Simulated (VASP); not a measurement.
All values below come from PBE GGA, VASP's PBE PAW potentials (set 64) (plane waves; VASP).

VASP ran on this input.

File POSCAR:
```
Zn36O35
1
    4.9323206973    -8.5430314063     0.0000000000
    4.9323206973     8.5430314063     0.0000000000
    0.0000000000     0.0000000000    10.5847754337
Zn O
36 35
Direct
  0.2200772617   0.1099486315   0.2493147519
  0.1107537069   0.2219790723   0.0003018524
  0.2213273865   0.1107305119   0.7512854857
  0.1092090949   0.2210676242   0.5019032157
  0.2202967125   0.4431385859   0.2495344839
  0.1112815204   0.5559136053   0.0005557629
  0.2210576442   0.4437503487   0.7517859598
  0.1111290117   0.5558377544   0.5011434342
  0.2222110900   0.7777201442   0.2504513178
  0.1111773851   0.8886868126   0.0003390315
  0.2221939873   0.7777377215   0.7510205773
  0.1110732532   0.8884917335   0.5010468781
  0.5565703399   0.1098191335   0.2493090305
  0.4439564731   0.2211674353   0.0007247230
  0.5560425124   0.1107038752   0.7513297806
  0.4397157736   0.2127524123   0.5022450843
  0.5553740481   0.4438928333   0.2416847219
  0.4441643404   0.5558006918   0.0008966501
  0.5553190494   0.4441524093   0.7526984275
  0.4391536448   0.5599000794   0.5029461607
  0.5565214424   0.7791554779   0.2496796715
  0.4441539007   0.8886325075   0.0003802040
  0.5560829015   0.7786008701   0.7516587900
  0.4438010590   0.8884165524   0.5011230904
  0.8887764820   0.1109530035   0.2497378763
  0.7778639147   0.2220064050   0.0003805346
  0.8887950603   0.1109940047   0.7512208768
  0.7782403795   0.2211285835   0.5019596433
  0.8896889787   0.4432258389   0.2495377434
  0.7784549328   0.5558282785   0.0007889591
  0.8892531819   0.4438226282   0.7516726417
  0.7869560245   0.5598151912   0.5028376143
  0.8893735553   0.7792266902   0.2495663403
  0.7778360924   0.8891159263   0.0006013547
  0.8891427505   0.7786322109   0.7516462586
  0.7781347681   0.8898482375   0.5020302099
  0.2230885799   0.1123359122   0.4396303434
  0.1110760177   0.2220960426   0.1901350982
  0.2230333486   0.1114122410   0.9402859653
  0.1113884025   0.2223823941   0.6901806468
  0.2228958005   0.4437374083   0.4397696424
  0.1111434862   0.5554875421   0.1906242476
  0.2231065583   0.4449470242   0.9406827952
  0.1109053013   0.5552480968   0.6895891684
  0.2220491836   0.7776148100   0.4401052535
  0.1107548570   0.8884482371   0.1904730977
  0.2222331207   0.7777671871   0.9400624141
  0.1108173867   0.8888790764   0.6895182346
  0.5557554581   0.1121498336   0.4395963285
  0.4447927687   0.2227663271   0.1933309448
  0.5550632227   0.1113168476   0.9403103218
  0.4451488681   0.2236019210   0.6878716447
  0.4449408183   0.5545986599   0.1934709411
  0.5554748517   0.4441844716   0.9420386359
  0.4449711882   0.5546485764   0.6884902248
  0.5554923390   0.7761485994   0.4399085815
  0.4443685429   0.8883575972   0.1904864335
  0.5550503597   0.7767653614   0.9405676372
  0.4446759382   0.8888859602   0.6895529708
  0.8884580775   0.1105866387   0.4395754821
  0.7776593391   0.2221532884   0.1901838682
  0.8887970602   0.1109625366   0.9402653327
  0.7775751099   0.2223836759   0.6902145046
  0.8872383866   0.4437692320   0.4397958526
  0.7764823190   0.5546530946   0.1933716187
  0.8885774874   0.4448835988   0.9405894565
  0.7761320815   0.5546587021   0.6884669477
  0.8870567219   0.7761517881   0.4398184133
  0.7775565560   0.8885378102   0.1903640171
  0.8883889994   0.7768392694   0.9405663583
  0.7774518027   0.8883744157   0.6902704377
```

### INCAR
```
# general
SYSTEM     = Zn36O35
PREC       = Normal
ENCUT      = 400
LREAL      = Auto
LASPH      = .True.   # aspherical one-centre terms
ISYM       = 0

# electronic loop
EDIFF      = 1E-6   # SCF stop (eV)
NELM       = 100   # most electronic steps
NELMIN     = 4
ALGO       = Fast   # Davidson, then RMM-DIIS
LMAXMIX    = 4

# smearing
ISMEAR     = 0   # Gaussian
SIGMA      = 0.05   # width (eV)

# functional
GGA        = PE   # PBE

# spin
ISPIN      = 2   # spin-polarised
MAGMOM     = 71*0.0282
NUPDOWN    = 2

# output
LWAVE      = .True.
LCHARG     = .False.
LORBIT     = 11   # lm-projected

# other
LHYPERFINE = .True.
```

**KPOINTS**
```
Automatic mesh
0
Gamma
1 1 1
0 0 0
```

POTCAR, in this order: Zn O (PBE.64 set). Program: vasp_gam. Read from the step before: WAVECAR.

Output of the run:

**OSZICAR**
```
       N       E                     dE             d eps       ncg     rms          rms(c)
DAV:   1    -0.310900603085E+03   -0.31090E+03   -0.72834E-05  2048   0.101E-01    0.121E-02
RMM:   2    -0.310900602493E+03    0.59197E-06   -0.57215E-05  1759   0.224E-02    0.109E-02
RMM:   3    -0.310900599702E+03    0.27909E-05   -0.76509E-06  1719   0.759E-03    0.397E-03
RMM:   4    -0.310900597629E+03    0.20733E-05   -0.63982E-06  1561   0.442E-03    0.248E-03
RMM:   5    -0.310900597518E+03    0.11135E-06   -0.16444E-06  1095   0.317E-03
   1 F= -.31090060E+03 E0= -.31090059E+03  d E =-.665737E-05  mag=     2.0000
```

### OUTCAR
```
------------------------ aborting loop because EDIFF is reached ----------------------------------------
  FORCE on cell =-STRESS in cart. coord.  units (eV):
  Direction    XX          YY          ZZ          XY          YZ          ZX
  --------------------------------------------------------------------------------------
  Total      -18.1124277    -17.5889466    -20.5953254      0.0020053      0.0168679      0.0040764
  in kB      -32.5321147    -31.5918791    -36.9916997      0.0036018      0.0302968      0.0073217
  external PRESSURE =     -33.7052312 kB  Pullay stress =       0.0000000 kB
  volume of cell :      892.02
      direct lattice vectors                 reciprocal lattice vectors
     4.932320697 -8.543031406  0.000000000     0.101372159 -0.058527234  0.000000000
     4.932320697  8.543031406  0.000000000     0.101372159  0.058527234  0.000000000
     0.000000000  0.000000000 10.584775434     0.000000000  0.000000000  0.094475316
 POSITION                                       TOTAL-FORCE (eV/Angst)
 -----------------------------------------------------------------------------------
      1.62779     -0.94083      2.63894         0.001623      0.001285      0.000140
      1.64114      0.95020      0.00320        -0.003523      0.003894     -0.004151
      1.63782     -0.94483      7.95219        -0.004613      0.000518      0.005098
      1.62903      0.95561      5.31253         0.006963     -0.003454      0.001209
      3.27228      1.90375      2.64127         0.001734      0.001940     -0.005094
      3.29082      3.79851      0.00588         0.007378      0.001000     -0.000702
      3.27905      1.90247      7.95749        -0.001084     -0.002701     -0.001113
      3.28969      3.79916      5.30449        -0.001489     -0.002862      0.005552
      4.93198      4.74573      2.65097        -0.004183     -0.002248     -0.004678
      4.93165      6.64229      0.00359        -0.000604     -0.009459     -0.003071
      4.93198      4.74603      7.94938         0.001569      0.001231      0.004505
      4.93018      6.64151      5.30347        -0.000513     -0.001696      0.005919
      3.28685     -3.81661      2.63888         0.000583      0.003888      0.000402
      3.28060     -1.90329      0.00767        -0.003086      0.000202     -0.002640
      3.28861     -3.80454      7.95266        -0.002092     -0.004090      0.006685
      3.21818     -1.93896      5.31615        -0.000851      0.001097      0.003409
      4.92870     -0.95239      2.55818        -0.000108     -0.001329      0.026893
      4.93215      0.95371      0.00949        -0.002460      0.003554     -0.001297
      4.92971     -0.94970      7.96714        -0.000951     -0.000497     -0.008798
      4.92765      1.03154      5.32357        -0.002926      0.000221      0.004350
      6.58799      1.90197      2.64280         0.002998      0.004955     -0.003394
      6.57373      3.79719      0.00402        -0.009064      0.004037     -0.003124
      6.58309      1.90098      7.95614        -0.000341      0.002235      0.001554
      6.57092      3.79836      5.30428         0.000744      0.000205      0.003340
      4.93099     -6.64497      2.64342        -0.003931     -0.003142     -0.005754
      4.93168     -4.74871      0.00403         0.001203     -0.006576     -0.006343
      4.93128     -6.64478      7.95150         0.002300      0.001788      0.000488
      4.92921     -4.75942      5.31313         0.001662      0.002339      0.000716
      6.57436     -3.81415      2.64130        -0.000106      0.001870     -0.003959
      6.58111     -1.90191      0.00835         0.001527     -0.001374     -0.001231
      6.57516     -3.80533      7.95629        -0.003342     -0.000986      0.001046
      6.64271     -1.94047      5.32242         0.000549      0.000086      0.006040
      8.23007     -0.94099      2.64160         0.002132     -0.000249      0.001393
      8.22194      0.95067      0.00637         0.004919      0.002807     -0.006241
      8.22600     -0.94410      7.95601         0.000964      0.000641     -0.000636
      8.22703      0.95437      5.31388        -0.003620     -0.001885     -0.002356
      1.65442     -0.94616      4.65339        -0.002259     -0.003766     -0.000032
      1.64331      0.94845      2.01254        -0.001909     -0.003599     -0.008919
      1.64959     -0.95358      9.95272        -0.001138     -0.002893      0.003258
      1.64626      0.94823      7.30541        -0.002695     -0.000867      0.007966
      3.28805      1.88666      4.65486         0.001835      0.004051      0.002467
      3.28804      3.79605      2.01771        -0.001832      0.001405     -0.006241
      3.29505      1.89519      9.95692        -0.000588      0.000416     -0.001248
      3.28568      3.79603      7.29915         0.002133      0.001793      0.005924
      4.93066      4.74621      4.65842        -0.002117      0.000454     -0.004540
      4.92839      6.64386      2.01611         0.008868     -0.003312     -0.008587
      4.93232      4.74594      9.95035        -0.001898      0.001014     -0.010128
      4.93082      6.64701      7.29840         0.002149     -0.003688      0.005377
      3.29432     -3.78974      4.65303        -0.001751      0.001123      0.002097
      3.29262     -1.89678      2.04636         0.002891      0.004563     -0.006020
      3.28680     -3.79094      9.95297        -0.002060      0.001333      0.004937
      3.29849     -1.89268      7.28097        -0.002601     -0.000356      0.016884
      4.93005      0.93681      2.04785        -0.000797      0.002061     -0.005408
      4.93064     -0.95076      9.97127        -0.000690     -0.000784     -0.004817
      4.93045      0.93698      7.28751        -0.001056      0.002521      0.007333
      6.56808      1.88507      4.65633         0.007122      0.006009     -0.001804
      6.57343      3.79301      2.01626        -0.000213      0.011418     -0.008119
      6.56894      1.89412      9.95570        -0.004021      0.000085      0.001553
      6.57755      3.79490      7.29876        -0.003464      0.004959      0.006294
      4.92761     -6.64538      4.65281         0.004254     -0.002582      0.000238
      4.93140     -4.74571      2.01305        -0.001269     -0.001829     -0.010883
      4.93113     -6.64506      9.95250         0.001086      0.000131     -0.009382
      4.93212     -4.74302      7.30577        -0.001152     -0.001918      0.007217
      6.56496     -3.78857      4.65514         0.002817     -0.007864      0.000859
      6.56559     -1.89509      2.04680        -0.001632      0.001060     -0.004984
      6.57706     -3.79049      9.95593         0.000424      0.000847     -0.000022
      6.56389     -1.89205      7.28727         0.001628     -0.003241      0.004784
      8.20348     -0.94746      4.65538         0.007872     -0.000809      0.001526
      8.21771      0.94812      2.01496        -0.000020     -0.001325     -0.008879
      8.21344     -0.95297      9.95568        -0.001177     -0.004402      0.000821
      8.21639      0.94762      7.30636         0.003302      0.000749      0.006315
 -----------------------------------------------------------------------------------
    total drift:                                0.006508      0.002581      0.097216
  FREE ENERGIE OF THE ION-ELECTRON SYSTEM (eV)
  ---------------------------------------------------
  free  energy   TOTEN  =      -310.9005975177 eV

  energy  without entropy=     -310.9005908603  energy(sigma->0) =     -310.90059419

 total charge

# of ion       s       p       d       tot
------------------------------------------
    1        0.447   0.456   9.892  10.795
    2        0.447   0.452   9.890  10.789
    3        0.446   0.449   9.889  10.784
    4        0.446   0.453   9.891  10.790
    5        0.447   0.456   9.892  10.795
    6        0.448   0.452   9.890  10.789
    7        0.446   0.449   9.889  10.784
    8        0.446   0.450   9.886  10.782
    9        0.449   0.454   9.892  10.795
   10        0.447   0.451   9.890  10.789
   11        0.447   0.450   9.889  10.787
   12        0.446   0.449   9.886  10.782
   13        0.448   0.456   9.892  10.796
...
```
(Selected blocks of OUTCAR.)

### OUTCAR
```
 val. band max:        2.3587228950   @ k =   0.0000   0.0000   0.0000

 cond. band min:       1.1215829309   @ k =   0.0000   0.0000   0.0000


 Fermi energy:         2.6497141257

 spin component 1

 k-point     1 :       0.0000    0.0000    0.0000
  band No.  band energies     occupation
      1     -16.9747      1.00000
      2     -16.6805      1.00000
      3     -16.6512      1.00000
      4     -16.6268      1.00000
      5     -16.6257      1.00000
      6     -16.5694      1.00000
      7     -16.5679      1.00000
      8     -16.5080      1.00000
      9     -16.4660      1.00000
     10     -16.4318      1.00000
     11     -16.4307      1.00000
     12     -16.3839      1.00000
     13     -16.3830      1.00000
     14     -16.3734      1.00000
     15     -16.3462      1.00000
     16     -16.3454      1.00000
     17     -16.3413      1.00000
     18     -16.3193      1.00000
     19     -16.2744      1.00000
     20     -16.2740      1.00000
     21     -16.2713      1.00000
     22     -16.2592      1.00000
     23     -16.2538      1.00000
     24     -16.2183      1.00000
     25     -16.2179      1.00000
     26     -16.1513      1.00000
     27     -16.1466      1.00000
     28     -16.1464      1.00000
     29     -16.1169      1.00000
     30     -16.1166      1.00000
     31     -16.1090      1.00000
     32     -16.1083      1.00000
     33     -16.1013      1.00000
     34     -16.0807      1.00000
     35     -16.0703      1.00000
     36      -5.2410      1.00000
     37      -5.1619      1.00000
     38      -5.1615      1.00000
     39      -5.1401      1.00000
     40      -5.1397      1.00000
     41      -5.1259      1.00000
     42      -5.1225      1.00000
     43      -5.1221      1.00000
     44      -5.0764      1.00000
     45      -5.0695      1.00000
     46      -5.0692      1.00000
     47      -5.0672      1.00000
     48      -4.9876      1.00000
     49      -4.9698      1.00000
...
```

At this cut-off the stress carries a Pulay error, which pulls relaxed volumes low.  The supercell is sampled at Γ alone, which is coarse: total energies, pressure and levels can be off, energies of defects by several tenths of an eV.

The cell is a supercell with a defect, built from ZnO (wurtzite): vac_O, a neutral oxygen vacancy. NUPDOWN = 2 holds it in a triplet, which is an excited state: the ground state of the neutral vacancy is a closed-shell singlet. The fixed moment is also why the highest filled level (spin up) lies above the lowest empty one (spin down).
